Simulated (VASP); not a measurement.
All values below come from PBE GGA, VASP's PBE PAW potentials (set 64) (plane waves; VASP 6.6.1).

A VASP calculation is set up with these files.

### KPOINTS
```
k-points along high-symmetry lines
10
Line-mode
Reciprocal
  0.000000   0.000000   0.000000 ! GAMMA
  0.500000   0.000000   0.000000 ! M

  0.500000   0.000000   0.000000 ! M
  0.333333   0.333333   0.000000 ! K

  0.333333   0.333333   0.000000 ! K
  0.000000   0.000000   0.000000 ! GAMMA

  0.000000   0.000000   0.000000 ! GAMMA
  0.000000   0.000000   0.500000 ! A

  0.000000   0.000000   0.500000 ! A
  0.500000   0.000000   0.500000 ! L

  0.500000   0.000000   0.500000 ! L
  0.333333   0.333333   0.500000 ! H

  0.333333   0.333333   0.500000 ! H
  0.000000   0.000000   0.500000 ! A

  0.500000   0.000000   0.500000 ! L
  0.500000   0.000000   0.000000 ! M

  0.333333   0.333333   0.500000 ! H
  0.333333   0.333333   0.000000 ! K
```

File POSCAR:
```
HfS2
1.0
  1.8243926713  -3.1599405808   0.0000000000
  1.8243926713   3.1599405808   0.0000000000
  0.0000000000   0.0000000000   6.5060695494
Hf S
1 2
Cartesian
  0.0000000000   0.0000000000   0.0000000000
  1.8243926713   1.0533156336   1.4416513234
  1.8243926713  -1.0533156336   5.0644182260
```

### INCAR
```
# general
SYSTEM   =  HfS2
PREC     =  Accurate
ENCUT    =  520   # plane-wave cut-off (eV)
LREAL    =  .FALSE.
LASPH    =  .TRUE.   # aspherical one-centre terms
ICHARG   =  11

# electronic loop
EDIFF    =  1E-6
NELM     =  100
ALGO     =  Normal
LMAXMIX  =  6   # l cut-off of mixed one-centre charges

# smearing
ISMEAR   =  0   # Gaussian
SIGMA    =  0.05

# functional
GGA      =  PE   # PBE

# output
LWAVE    =  .FALSE.
LCHARG   =  .FALSE.
```

POTCAR, in this order: Hf_pv S (PBE.64 set). Program: vasp_std. Read from the step before: CHGCAR.

Output

**OSZICAR**
```
       N       E                     dE             d eps       ncg     rms          rms(c)
DAV:   1     0.924142159291E+02    0.92414E+02   -0.11084E+04  2804   0.128E+03
DAV:   2    -0.164045127793E+02   -0.10882E+03   -0.10687E+03  3556   0.252E+02
DAV:   3    -0.222660876376E+02   -0.58616E+01   -0.57591E+01  3680   0.514E+01
DAV:   4    -0.223615544742E+02   -0.95467E-01   -0.95431E-01  3576   0.744E+00
DAV:   5    -0.223640690723E+02   -0.25146E-02   -0.25139E-02  3879   0.107E+00
DAV:   6    -0.223641579666E+02   -0.88894E-04   -0.88891E-04  3787   0.194E-01
DAV:   7    -0.223641605359E+02   -0.25693E-05   -0.25693E-05  3840   0.280E-02
DAV:   8    -0.223641606485E+02   -0.11266E-06   -0.11260E-06  3109   0.529E-03
   1 F= -.22364161E+02 E0= -.22364161E+02  d E =-.400971E-11
```

### OUTCAR
```
 val. band max:        2.1426226835   @ k =   0.0000   0.0000   0.0000

 cond. band min:       3.3877366043   @ k =   0.5000   0.0000   0.5000



 k-point     1 :       0.0000    0.0000    0.0000
  band No.  band energies     occupation
      1     -28.5443      2.00000
      2     -28.4317      2.00000
      3     -28.4317      2.00000
      4     -10.6665      2.00000
      5      -9.1837      2.00000
      6      -2.1206      2.00000
      7      -0.4703      2.00000
      8      -0.4703      2.00000
      9       1.8267      2.00000
     10       2.1426      2.00000
     11       2.1426      2.00000
     12       4.2189      0.00000
     13       4.2189      0.00000
     14       4.8549      0.00000
     15       7.5000      0.00000

 k-point     2 :       0.0556    0.0000    0.0000
  band No.  band energies     occupation
      1     -28.5433      2.00000
      2     -28.4372      2.00000
      3     -28.4329      2.00000
      4     -10.6312      2.00000
      5      -9.1875      2.00000
      6      -2.0793      2.00000
      7      -0.5317      2.00000
      8      -0.4511      2.00000
      9       1.8697      2.00000
     10       1.9012      2.00000
     11       2.0484      2.00000
     12       4.2495      0.00000
     13       4.3351      0.00000
     14       4.9126      0.00000
     15       7.5589      0.00000

 k-point     3 :       0.1111    0.0000    0.0000
  band No.  band energies     occupation
      1     -28.5403      2.00000
      2     -28.4532      2.00000
      3     -28.4365      2.00000
      4     -10.5281      2.00000
      5      -9.1985      2.00000
      6      -1.9591      2.00000
      7      -0.6806      2.00000
      8      -0.3979      2.00000
      9       1.3198      2.00000
     10       1.8249      2.00000
     11       1.9648      2.00000
     12       4.2283      0.00000
     13       4.6199      0.00000
     14       5.0871      0.00000
     15       7.3087      0.00000

...
```

The density is held fixed in this step, so its total energy and stress have no physical meaning. Without a dispersion term in the relaxation, distances and binding between the weakly bound layers, chains or molecules are unreliable, and so is what depends on them. Unless said otherwise, spin-orbit coupling is left out, though it shifts the bands of the heavy elements here.

The compound is HfS2 in the 1T layered structure. It was relaxed first, which changed the volume by +12 %.
